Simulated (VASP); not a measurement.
Energy against volume of SiC (wurtzite). Method: r2SCAN meta-GGA, VASP's PBE PAW potentials (set 64) (plane waves; VASP 6.6.1). Numerical set-up: 520 eV cut-off, 8×8×5 Γ-centred mesh, Gaussian smearing of 0.050 eV, potentials Si C.

Shape and ions are relaxed at each volume.

| V (Å³/atom) | E (eV/atom) |
|---|---|
| 10.018 | -9.65215 |
| 10.328 | -9.65921 |
| 10.638 | -9.65304 |
| 10.948 | -9.63543 |

Q: Fit these four points and predict the energy of the run at 9.709 Å³/atom.

A: A cubic in V^(−2/3), the third-order Birch-Murnaghan form, passes through the four points with V0 = 10.33 Å³/atom and B0 = 227 GPa, and gives -9.6298 eV/atom there. The run gave -9.6298 eV/atom, +0.1 meV/atom from the fit; all five points give B0 = 227 GPa.

The compound is SiC in the wurtzite structure, the rare 2H polytype. It was relaxed first.
